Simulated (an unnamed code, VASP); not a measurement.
# Mo2SeS3 (2H-MoS2 under 2H-MoSSe, AB): VASP beside the unnamed code, part 2 of 2

One calculation is typed for both programs; each brings its own data sets. How far apart do they land? Of the first pair: The structure shown is the start of the unnamed-code relaxation below; VASP solves that cell, so the two are compared at the walk's first step.

VASP 6.6.1 and the unnamed code.

So far: The structure; the unnamed code: relaxation, PBE with D3(BJ); VASP: single point, PBE with D3(BJ), start cell, pair 1.

## Step 3: VASP: single point, PBE with D3(BJ), start cell, pair 1 (continued)

Level of this step: PBE with D3(BJ), no spin polarisation; plane waves and PAW (S, Mo_sv, Se) (VASP).

Numbers of over 12 decimals in the logs are rounded to 6 here.

Parts of OUTCAR (step 3):

```text
ion  position               nearest neighbor table
   1  0.333  0.667  0.208-   4 2.47   4 2.47   4 2.47
   2  0.333  0.667  0.284-   4 2.47   4 2.47   4 2.47
   3  0.667  0.333  0.433-   5 2.44   5 2.44   5 2.44
   4  0.000  0.000  0.246-   1 2.47   2 2.47   1 2.47   2 2.47   1 2.47   2 2.47
   5  0.333  0.667  0.396-   3 2.44   3 2.44   3 2.44   6 2.59   6 2.59   6 2.59
   6  0.667  0.333  0.354-   5 2.59   5 2.59   5 2.59

  LATTYP: Found a hexagonal cell.
 ALAT       =     3.2150000000
 C/A-ratio  =    13.4405405910

 Subroutine GETGRP returns: Found  6 space group operations
 (whereof  6 operations were pure point group operations)

The static configuration has the point symmetry C_3v.

 Found     19 irreducible k-points:

   k-points           NKPTS =     19   k-points in BZ     NKDIM =     19   number of bands    NBANDS=     32

   dimension x,y,z NGX =    24 NGY =   24 NGZ =  288
   dimension x,y,z NGXF=    48 NGYF=   48 NGZF=  576

   ENCUT  =  400.0 eV  29.40 Ry    5.42 a.u.   5.24  5.24 70.47*2*pi/ulx,y,z

   NELECT =      52.0000    total number of electrons

 k-points in reciprocal lattice and weights: Automatic mesh
   0.00000000  0.00000000  0.00000000       0.007
   0.08333333  0.00000000  0.00000000       0.042
   0.16666667  0.00000000  0.00000000       0.042
   0.25000000  0.00000000  0.00000000       0.042
   0.33333333  0.00000000  0.00000000       0.042
   0.41666667  0.00000000  0.00000000       0.042
   0.50000000  0.00000000  0.00000000       0.021
   0.08333333  0.08333333  0.00000000       0.042
   0.16666667  0.08333333  0.00000000       0.083
[...]
0.33333333  0.25000000  0.00000000       0.083
   0.33333333  0.33333333  0.00000000       0.014

 dipolmoment           0.000000      0.000000      0.029462 electrons x Angstroem

 average (electrostatic) potential at core
       1 -93.8642       2 -93.8941       3 -93.2887       4 -84.3342       5 -83.6429
       6 -60.1643

 E-fermi :  -1.5122

 k-point     1 :       0.0000    0.0000    0.0000
  band No.  band energies     occupation
    ...
     22      -3.7054      2.00000
     23      -2.8653      2.00000
     24      -2.8653      2.00000
     25      -2.6396      2.00000
     26      -2.1700      2.00000
     27       0.0028      0.00000
     28       0.0028      0.00000
     29       0.1011      0.00000
     30       0.1011      0.00000
     31       0.7996      0.00000
    ...

 k-point     2 :       0.0833    0.0000    0.0000
  band No.  band energies     occupation
    ...
     22      -3.5657      2.00000
     23      -3.0037      2.00000
     24      -2.9913      2.00000
     25      -2.5917      2.00000
     26      -2.2353      2.00000
     27      -0.1341      0.00000
     28      -0.1103      0.00000
     29      -0.0062      0.00000
     30       0.1621      0.00000
     31       0.5642      0.00000
    ...

 k-point     3 :       0.1667    0.0000    0.0000
  band No.  band energies     occupation
    ...
     22      -3.7200      2.00000
     23      -3.2200      2.00000
     24      -3.1821      2.00000
     25      -2.8468      2.00000
     26      -2.4323      2.00000
     27      -0.5410      0.00000
     28      -0.2363      0.00000
     29      -0.2151      0.00000
     30       0.0782      0.00000
     31       0.4581      0.00000
    ...

 Edisp (eV)   -2.21068

  Total      -4.62810    -4.62810    -9.05792    -0.00000     0.00000     0.00000
  in kB     -19.17003   -19.17004   -37.51879    -0.00000     0.00000     0.00000
  external pressure =      -25.29 kB  Pullay stress =        0.00 kB

  energy-cutoff  :      400.00
  volume of cell :      386.80
      direct lattice vectors                 reciprocal lattice vectors
     3.215000000  0.000000000  0.000000000     0.311041991  0.179580156  0.000000000
    -1.607500000  2.784272000  0.000000000     0.000000000  0.359160312  0.000000000
     0.000000000  0.000000000 43.211338000     0.000000000  0.000000000  0.023142074

 POSITION                                       TOTAL-FORCE (eV/Angst)
 -----------------------------------------------------------------------------------
      0.00000      1.85618      9.00000         0.000000     -0.000000      1.410414
      0.00000      1.85618     12.26260        -0.000000      0.000000     -1.395455
      1.60750      0.92809     18.70567         0.000000      0.000000     -0.939086
      0.00000      0.00000     10.63130        -0.000000      0.000000      0.040130
      0.00000      1.85618     17.12102        -0.000000      0.000000     -0.441609
      1.60750      0.92809     15.31260        -0.000000     -0.000000      1.325607
 -----------------------------------------------------------------------------------
    total drift:                               -0.000000      0.000682      0.000125

  FREE ENERGIE OF THE ION-ELECTRON SYSTEM (eV)
  ---------------------------------------------------
  free  energy   TOTEN  =       -44.7083043222 eV

  energy  without entropy=      -44.7083019394  energy(sigma->0) =      -44.70830313

 vacuum level on the upper side and lower side of the slab         3.887         3.292

 total charge
# of ion       s       p       d       tot
------------------------------------------
    1        1.365   2.300   0.000   3.665
    2        1.366   2.300   0.000   3.666
    3        1.363   2.315   0.000   3.677
    4        2.270   6.189   3.830  12.288
    5        2.269   6.185   3.875  12.329
    6        1.485   2.290   0.057   3.832
--------------------------------------------------
tot         10.117  21.579   7.761  39.458

[... 3 further parts left out ...]
```

This run has no spin polarisation, so a moment on Mo, if there is one, isn't seen. The gap is read on the k-mesh alone, so it is an upper bound where the band edges lie off the mesh.

## Step 4: Side by side

Known differences besides the potentials themselves: the unnamed code cuts the interaction across the vacuum, VASP repeats the sheet with a dipole correction (LDIPOL); the data sets hold 62 valence electrons in the unnamed code (on its default PAW (the set named soft_2) files) and 52 in VASP; the cutoff is 420 eV in the unnamed code and 400 eV in VASP. Total energies have different zeros and are not compared.

Forces (eV/Å; atoms numbered as in POSCAR):

```
atom       unnamed x, y, z          VASP x, y, z
  S1   0.000, 0.000, 1.407   0.000, 0.000, 1.410
  S2  0.000, 0.000, -1.391  0.000, 0.000, -1.395
  S3  0.000, 0.000, -0.936  0.000, 0.000, -0.939
 Mo4   0.000, 0.000, 0.041   0.000, 0.000, 0.040
 Mo5  0.000, 0.000, -0.474  0.000, 0.000, -0.442
 Se6   0.000, 0.000, 1.353   0.000, 0.000, 1.326
```

The forces differ by 10 meV/Å r.m.s., which is 1.7 % of the r.m.s. force of 0.613 eV/Å (both taken over all components). Where the cell holds vacuum, a pressure given here is an average over it and none of the material.

## Step 5: unnamed code: relaxation, PBE with D3(BJ)

This run makes the geometry at which the two programs are then compared.

The structure compared here is the end of the unnamed-code relaxation.

This is the run of step 2 again, met here at its other cell.

## Step 6: VASP: single point, PBE with D3(BJ), relaxed cell, pair 2

The same cell, functional, mesh and smearing now go to VASP, with its own data sets.

INCAR

```
SYSTEM = Mo2SeS3
PREC = Accurate
ENCUT = 400
EDIFF = 1E-06
NELM = 120
ISMEAR = -1
SIGMA = 0.05
LREAL = .FALSE.
ALGO = Normal
GGA = PE
IVDW = 12
NBANDS = 32
LASPH = .TRUE.
LORBIT = 11
LWAVE = .FALSE.
LCHARG = .FALSE.
ISIF = 2
LDIPOL = .TRUE.
IDIPOL = 3
DIPOL = 0.5 0.5 0.32
LVHAR = .TRUE.
GGA_COMPAT = .FALSE.
EFERMI = MIDGAP
NELMDL = -8
KPAR = 2
```

POSCAR

```
Mo2SeS3
1.0
    3.1843751194      0.0000000000      0.0000000000
   -1.5921875597      2.7577497486      0.0000000000
    0.0000000000      0.0000000000     43.2113382289
S Mo Se
3 2 1
Direct
    0.3333333333      0.6666666667      0.2129118657
    0.3333333333      0.6666666667      0.2849145325
    0.6666666667      0.3333333333      0.4286783327
    0.0000000000      0.0000000000      0.2489515204
    0.3333333333      0.6666666667      0.3929473092
    0.6666666667      0.3333333333      0.3531566147
```

KPOINTS

```
Automatic mesh
0
Gamma
12 12 1
0 0 0
```

PAW data sets: S, Mo_sv and Se (PBE family, release 64).

Command:

```bash
mpirun -np 2 vasp_std
```

Output:

```text
[... set-up lines as in an earlier step ...]
 entering main loop
       N       E                     dE             d eps       ncg     rms          rms(c)
DAV:   1     0.398764807828E+03    0.39876E+03   -0.23361E+04  1592   0.105E+03
DAV:   2    -0.107968877633E+02   -0.40956E+03   -0.40262E+03  1680   0.278E+02
DAV:   3    -0.444876752681E+02   -0.33691E+02   -0.33294E+02  1504   0.762E+01
DAV:   4    -0.453075139852E+02   -0.81984E+00   -0.81329E+00  1576   0.126E+01
[...]
DAV:  27    -0.426290611833E+02   -0.39945E-05   -0.12082E-07   896   0.820E-04    0.425E-04
DAV:  28    -0.426290634614E+02   -0.22781E-05   -0.79262E-08   848   0.582E-04    0.320E-04
DAV:  29    -0.426290636677E+02   -0.20626E-06   -0.11115E-08   808   0.301E-04
   1 F= -.44950740E+02 E0= -.44950740E+02  d E =-.155087E-05
```

OUTCAR, selected parts (step 6):

```text
 Edisp (eV)   -2.32168

  Total      -0.20016    -0.20016    -0.22242     0.00000     0.00000    -0.00000
  in kB      -0.84510    -0.84510    -0.93907     0.00000     0.00000    -0.00000
  external pressure =       -0.88 kB  Pullay stress =        0.00 kB

 POSITION                                       TOTAL-FORCE (eV/Angst)
 -----------------------------------------------------------------------------------
     -0.00000      1.83850      9.20021        -0.000000     -0.000000      0.009199
     -0.00000      1.83850     12.31154         0.000000      0.000000     -0.008752
      1.59219      0.91925     18.52376        -0.000000      0.000000     -0.007919
      0.00000      0.00000     10.75753         0.000000      0.000000     -0.000255
     -0.00000      1.83850     16.97978         0.000000     -0.000000      0.046247
      1.59219      0.91925     15.26037        -0.000000      0.000000     -0.038520
 -----------------------------------------------------------------------------------
    total drift:                                0.000000      0.000000     -0.000388

  FREE ENERGIE OF THE ION-ELECTRON SYSTEM (eV)
  ---------------------------------------------------
  free  energy   TOTEN  =       -44.9507403757 eV

  energy  without entropy=      -44.9507388249  energy(sigma->0) =      -44.95073960

[... 1 part as in an earlier step ...]

[... 2 further parts left out ...]
[key lines of the parts left out:]
E-fermi :  -1.4057
```

## Step 7: Comparison

What differs besides the data sets and the points named for the pairs above, as far as they apply: the data sets hold 62 valence electrons in the unnamed code (on its default PAW (the set named soft_2) files) and 52 in VASP. Total energies have different zeros and are not compared.

Compared:

```
              quantity  unnamed  VASP  difference
gap on the k mesh (eV)   0.970  0.994      -0.024
```

The largest component of a force difference here is 47 meV/Å. A gap on the mesh is an upper bound, since the band edges may lie between its points. Where the cell holds vacuum, a pressure given here is an average over it and none of the material.

## Step 8: Summary of results

| Property | Result |
| --- | --- |
| r.m.s. force difference (single point, PBE with D3(BJ), start cell, pair 1) | 1.7 % of the r.m.s. force |
| r.m.s. force difference (single point, PBE with D3(BJ), relaxed cell, pair 2) | 15 meV/Å |

What this shows: The r.m.s. force difference is 15 meV/Å (single point, PBE with D3(BJ), relaxed cell, pair 2), beyond the 12 meV/Å picked in this series as the mark of a large difference. The data sets hold unlike numbers of valence electrons (62 in the unnamed code and 52 in VASP), so part of the differences may come from the potentials. What causes the difference of the single point, PBE with D3(BJ), relaxed cell, pair 2 pair stays open here. How closely two codes agree says nothing of how well the functional describes the real material.

[Lines on the potential files, build, host, timing and source positions are cut from VASP's logs without a mark.]

[Logs are printed without paths, hosts, clocks, repeated set-up lines and the standing remarks that a program may print on its own settings, such as how far it seeks lower states.]

[Hosts, paths, dates, database ids (printed as entryN), source tags and the programs' standing remarks are cut or masked in the printed files.]

[VASP runs that did not converge can be left out without a line of their own.]
